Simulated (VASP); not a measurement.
Calculation: PBE GGA with D3 dispersion (Becke-Johnson damping), VASP's PBE PAW potentials (set 64) (plane waves; VASP 6.6.1).

VASP input:

**INCAR**
```
ALGO=Normal
DIPOL=0.5 0.5 0.5
EDIFF=1E-6
ENCUT=350
GGA=PE
IDIPOL=3
ISMEAR=1
IVDW=12
LASPH=.TRUE.
LCHARG=.FALSE.
LDIPOL=.TRUE.
LMAXMIX=6
LORBIT=11
LREAL=Auto
LVHAR=.TRUE.
LWAVE=.FALSE.
NELM=100
NELMIN=4
PREC=Normal
SIGMA=0.1
SYMPREC=1E-4
SYSTEM=WS2 on Sb
```

### POSCAR
```
WS2 on Sb
1
    8.3341170000     0.0000000000     0.0000000000
   -4.1670580000     7.2175570000     0.0000000000
    0.0000000000     0.0000000000    26.3170100000
Sb W S
16 7 14
Direct
  0.0000735767   0.0002977384   0.2812018169
  0.1670335863   0.3337570240   0.3415532916
  0.3293989030   0.1687030516   0.4261035744
  0.9921752900   0.0001902060   0.4856519849
  0.9996398531   0.5000649883   0.2813183554
  0.1669578794   0.8337350258   0.3417230957
  0.3365829481   0.6682787233   0.4269046401
  0.9970340270   0.4879314094   0.4838400880
  0.5004181796   0.9999264231   0.2813222902
  0.6661722120   0.3336216223   0.3416299766
  0.8334560160   0.1641347724   0.4214074974
  0.5071850098   0.0108966967   0.4837760719
  0.4998021116   0.4996734380   0.2809731675
  0.6664205352   0.8321695523   0.3415590112
  0.8337613732   0.6656206829   0.4262741061
  0.5038238519   0.5009855434   0.4868232509
  0.3502323481   0.2709981150   0.6559254369
  0.4917236542   0.6962739504   0.6567710894
  0.6344586711   0.1256116790   0.6559619443
  0.7771732020   0.5559438855   0.6561409173
  0.9218807495   0.9849469859   0.6556865012
  0.0615718697   0.4129947218   0.6564570713
  0.2073919839   0.8420993874   0.6586987918
  0.2995999301   0.4581892695   0.7161619441
  0.2979071553   0.4599259188   0.5960884484
  0.4487791405   0.8888771665   0.7170319325
  0.4407060716   0.8834881693   0.5982316028
  0.5872222017   0.3168100190   0.7156565003
  0.5880831286   0.3166964473   0.5952475698
  0.7324289102   0.7477085103   0.7159251809
  0.7304777218   0.7466482501   0.5954100274
  0.8721090677   0.1730511375   0.7156000332
  0.8725571463   0.1750576042   0.5948441166
  0.0119605677   0.6008253680   0.7169822414
  0.0180252876   0.6091499754   0.5981701561
  0.1590776037   0.0367900404   0.7165671739
  0.1633642355   0.0312595009   0.5969961017
```

KPOINTS:
```
Automatic mesh
0
Gamma
4 4 1
0 0 0
```

POTCAR, in this order: Sb W S (PBE.64 set). Program: vasp_std. Read from the step before: WAVECAR.

Output of the run:

**OSZICAR**
```
       N       E                     dE             d eps       ncg     rms          rms(c)
DAV:   1    -0.230030592168E+03   -0.23003E+03   -0.19608E-04  3864   0.508E-02    0.292E-02
DAV:   2    -0.230030595988E+03   -0.38206E-05   -0.50450E-04  4024   0.888E-02    0.241E-02
DAV:   3    -0.230030553948E+03    0.42040E-04   -0.19000E-04  3640   0.475E-02    0.627E-03
DAV:   4    -0.230030553282E+03    0.66528E-06   -0.13706E-05  3088   0.113E-02    0.688E-03
DAV:   5    -0.230030553575E+03   -0.29216E-06   -0.28843E-06  2384   0.368E-03
   1 F= -.24423475E+03 E0= -.24423349E+03  d E =-.378542E-02
```

OUTCAR:
```
------------------------ aborting loop because EDIFF is reached ----------------------------------------
 Edisp (eV)  -14.20420
  FORCE on cell =-STRESS in cart. coord.  units (eV):
  Direction    XX          YY          ZZ          XY          YZ          ZX
  --------------------------------------------------------------------------------------
  Total       4.81810     4.90857     5.77328     0.00994     0.01272    -0.09280
  in kB       4.87641     4.96797     5.84315     0.01006     0.01287    -0.09392
  external pressure =        5.23 kB  Pullay stress =        0.00 kB
  volume of cell :     1583.02
      direct lattice vectors                 reciprocal lattice vectors
     8.334117000  0.000000000  0.000000000     0.119988716  0.069275510  0.000000000
    -4.167058000  7.217557000  0.000000000     0.000000000  0.138551036  0.000000000
     0.000000000  0.000000000 26.317010000     0.000000000  0.000000000  0.037998238
 POSITION                                       TOTAL-FORCE (eV/Angst)
 -----------------------------------------------------------------------------------
     -0.00063      0.00215      7.40039         0.018976      0.000718     -0.088067
      0.00129      2.40891      8.98866         0.014131      0.036267     -0.076358
      2.04225      1.21762     11.21377        -0.061960     -0.000441     -0.023954
      8.26811      0.00137     12.78091         0.024650      0.028539     -0.051691
      6.24732      3.60925      7.40346        -0.031720      0.023909     -0.065822
     -2.08278      6.01753      8.99313         0.010053     -0.007092     -0.026039
      0.02037      4.82334     11.23485        -0.017127      0.040085      0.004912
      6.27616      3.52167     12.73322        -0.018602      0.045649      0.022673
      0.00379      7.21703      7.40356         0.010405     -0.003063     -0.063347
      4.16174      2.40793      8.99068        -0.028244      0.005372     -0.060600
      6.26216      1.18465     11.09019        -0.007614     -0.044162     -0.041379
      4.18153      0.07865     12.73154         0.041386     -0.053653      0.019635
      2.08324      3.60642      7.39437         0.004594     -0.019219     -0.190184
      2.08633      6.00623      8.98881         0.003463     -0.047408     -0.088894
      4.17498      4.80416     11.21826         0.083261     -0.016874     -0.014257
      2.11129      3.61589     12.81173        -0.037986     -0.009960     -0.004805
      1.78961      1.95594     17.26200        -0.016135      0.024603     -0.079976
      1.19667      5.02540     17.28425         0.086802      0.011946     -0.127150
      4.76422      0.90661     17.26296         0.033750      0.071098     -0.067362
      4.16040      4.01256     17.26767        -0.063308     -0.046048     -0.061297
      3.57873      7.10891     17.25571        -0.051203      0.013344     -0.107909
     -1.20783      2.98081     17.27599         0.053462     -0.090552     -0.102234
     -1.78065      6.07790     17.33498        -0.050489      0.023240     -0.178981
      0.58760      3.30701     18.84724         0.000358      0.073464      0.055273
      0.56626      3.31954     15.68727         0.064425      0.025195      0.179201
      0.03618      6.41552     18.87014        -0.123266     -0.008946      0.101324
     -0.00865      6.37663     15.74367        -0.046629      0.089405     -0.035800
      3.57381      2.28659     18.83394         0.003527      0.011671      0.065167
      3.58146      2.28577     15.66514        -0.016239      0.018281      0.241025
      2.98840      5.39663     18.84101        -0.027009     -0.051645      0.042283
      2.97656      5.38898     15.66941        -0.023881     -0.005977      0.247627
      6.54714      1.24901     18.83245        -0.015258      0.051707      0.059614
      6.54252      1.26349     15.65452         0.017832     -0.002314      0.294274
     -2.40399      4.33649     18.86883         0.076702      0.064262      0.103442
     -2.38814      4.39657     15.74205         0.075777     -0.052598     -0.039794
      1.17247      0.26553     18.85791         0.089874     -0.132285      0.064450
      1.23124      0.22562     15.71115        -0.076759     -0.066518      0.094999
 -----------------------------------------------------------------------------------
    total drift:                               -0.011117     -0.052328      0.137974
  FREE ENERGIE OF THE ION-ELECTRON SYSTEM (eV)
  ---------------------------------------------------
  free  energy   TOTEN  =      -244.2347514848 eV

  energy  without entropy=     -244.2309660631  energy(sigma->0) =     -244.23348968

 total charge

# of ion       s       p       d       tot
------------------------------------------
    1        1.214   1.171   0.025   2.410
    2        1.204   1.168   0.044   2.416
    3        1.206   1.168   0.043   2.417
    4        1.226   1.160   0.028   2.414
    5        1.214   1.171   0.025   2.410
    6        1.204   1.166   0.042   2.412
    7        1.206   1.165   0.042   2.413
    8        1.225   1.169   0.028   2.422
    9        1.214   1.171   0.025   2.410
   10        1.203   1.168   0.043   2.415
   11        1.202   1.183   0.047   2.432
   12        1.225   1.169   0.028   2.422
   13        1.214   1.175   0.025   2.413
   14        1.204   1.168   0.044   2.416
   15        1.206   1.169   0.043   2.417
   16        1.226   1.162   0.029   2.417
   17        0.568   0.721   4.285   5.574
   18        0.569   0.720   4.286   5.575
   19        0.566   0.716   4.280   5.562
   20        0.569   0.721   4.286   5.575
   21        0.564   0.713   4.275   5.551
   22        0.566   0.716   4.282   5.564
   23        0.571   0.722   4.294   5.587
   24        1.360   2.363   0.000   3.722
   25        1.363   2.358   0.000   3.721
   26        1.359   2.361   0.000   3.721
   27        1.365   2.371   0.000   3.737
   28        1.359   2.364   0.000   3.723
   29        1.362   2.354   0.000   3.715
   30        1.360   2.363   0.000   3.723
   31        1.362   2.354   0.000   3.715
   32        1.360   2.364   0.000   3.724
   33        1.361   2.347   0.000   3.709
   34        1.359   2.362   0.000   3.721
   35        1.365   2.371   0.000   3.736
   36        1.360   2.362   0.000   3.722
   37        1.363   2.364   0.000   3.727
--------------------------------------------------
tot         42.421  56.790  30.548 129.759
```
(Selected blocks of OUTCAR.)

This is a single-point calculation: the electronic loop converged, but the geometry is not fully relaxed, with forces of up to 0.29 eV/Å left on the atoms.

The cell is a stack of two materials on one in-plane lattice, so at least one of them is strained to fit.
